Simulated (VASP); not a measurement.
Calculation: r2SCAN meta-GGA, VASP's PBE PAW potentials (set 64) (plane waves; VASP).

VASP input:

**INCAR**
```
ALGO=Normal
EDIFF=1E-6
EDIFFG=-0.02
ENCUT=400
IBRION=2
ISIF=3
ISMEAR=0
LASPH=T
LCHARG=F
LMAXMIX=4
LMIXTAU=T
LREAL=F
LWAVE=F
METAGGA=R2SCAN
NELM=100
NSW=60
PREC=Accurate
SIGMA=0.05
SYSTEM=CdI2
```

POSCAR:
```
CdI2
1
    2.1163261968    -3.6655847848    -0.0000000000
    2.1163261968     3.6655847848     0.0000000000
    0.0000000000     0.0000000000     6.8428222304
Cd I
1 2
Direct
  0.0000000000   1.0000000000   0.0000000000
  0.3333330000   0.6666670000   0.2485820854
  0.6666670000   0.3333330000   0.7514179146
```

**KPOINTS**
```
Regular mesh
0
gamma
 6 6 3
```

POTCAR, in this order: Cd I (PBE.64 set). Program: vasp_std.

What will the output report for the number of irreducible k-points (NKPTS), number of bands (NBANDS), largest plane-wave count, number of space-group operations, FFT grid (NGX, NGY, NGZ)?

```yaml
number of irreducible k-points (NKPTS): 17
number of bands (NBANDS): 17
largest_plane_wave_count: 1959
number_of_space_group_operations: 12
FFT grid (NGX, NGY, NGZ): 28 × 28 × 48
```

The compound is CdI2 in the 1T layered structure. This run relaxes it. Symmetry was kept, so distortions that lower it aren't found. The start is the result of an earlier pass.
